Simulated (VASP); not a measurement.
Level of theory: PBE GGA, VASP's PBE PAW potentials (set 64) (plane waves; VASP).

VASP ran on this input.

### KPOINTS
```
Regular mesh
0
Gamma
  6 3 5
```

File POSCAR:
```
GeO2
1
    4.9535370000     0.0000000000     0.0000000000
   -4.9535380000     8.5797780000     0.0000000000
    0.0000000000     0.0000000000     5.6367790000
Ge O
6 12
Direct
  0.5506500000   0.2753250000   0.0000000000
  0.5506500000   0.7753250000   0.0000000000
  0.4493500000   0.0000000000   0.3333330000
  0.4493500000   0.5000000000   0.3333330000
  0.0000000000   0.2246750000   0.6666670000
  0.0000000000   0.7246750000   0.6666670000
  0.3046500000   0.1978000000   0.7560000000
  0.3046500000   0.6978000000   0.7560000000
  0.6044000000   0.4545250000   0.0893330000
  0.6044000000   0.9545250000   0.0893330000
  0.0909500000   0.3476750000   0.4226670000
  0.0909500000   0.8476750000   0.4226670000
  0.3956000000   0.1523250000   0.2440000000
  0.3956000000   0.6523250000   0.2440000000
  0.9090500000   0.3022000000   0.9106670000
  0.9090500000   0.8022000000   0.9106670000
  0.6953500000   0.0454750000   0.5773330000
  0.6953500000   0.5454750000   0.5773330000
```

**INCAR**
```
ALGO = Normal
EDIFF = 1E-6
ENCUT = 400
GGA = PE
ISIF = 2
ISMEAR = 0
LASPH = .True.
LCHARG = .False.
LMAXMIX = 4
LREAL = Auto
LWAVE = .False.
NELM = 100
PREC = Accurate
SIGMA = 0.02
SYSTEM = GeO2
```

POTCAR, in this order: Ge_d O (PBE.64 set). Program: vasp_std.

At this cut-off the stress carries a Pulay error, which pulls relaxed volumes low.

Question: What does the run give for the energy per atom (σ→0), pressure, largest force?

Answer: 
The energy per atom (σ→0) is -618.0 kJ/mol of atoms. The pressure comes out as 4.16 GPa and the largest force comes out as 0.600 eV/Å.

**OSZICAR**
```
...
DAV:  10    -0.115296384231E+03   -0.27378E-02   -0.31537E-02  7080   0.120E+00    0.140E-01
DAV:  11    -0.115297207792E+03   -0.82356E-03   -0.23321E-03  8792   0.785E-01    0.724E-02
DAV:  12    -0.115297266146E+03   -0.58355E-04   -0.31756E-04  8160   0.324E-01    0.502E-02
DAV:  13    -0.115297251828E+03    0.14318E-04   -0.26148E-04  8880   0.240E-01    0.102E-02
DAV:  14    -0.115297259081E+03   -0.72524E-05   -0.72857E-05  9240   0.804E-02    0.599E-03
DAV:  15    -0.115297259909E+03   -0.82838E-06   -0.11751E-05  6288   0.227E-02    0.331E-03
DAV:  16    -0.115297259632E+03    0.27693E-06   -0.47741E-07  4088   0.118E-02
   1 F= -.11529726E+03 E0= -.11529726E+03  d E =-.388079E-19
```

The structure comes from a computed database's GeO2 entry; how it stands against other phases isn't given here. The cell was not relaxed at this level. The run is one of a series of settings (here a 1×2×1 supercell of the base run's cell, with the k-mesh divided to match, and LREAL = Auto), some of them coarse on purpose.
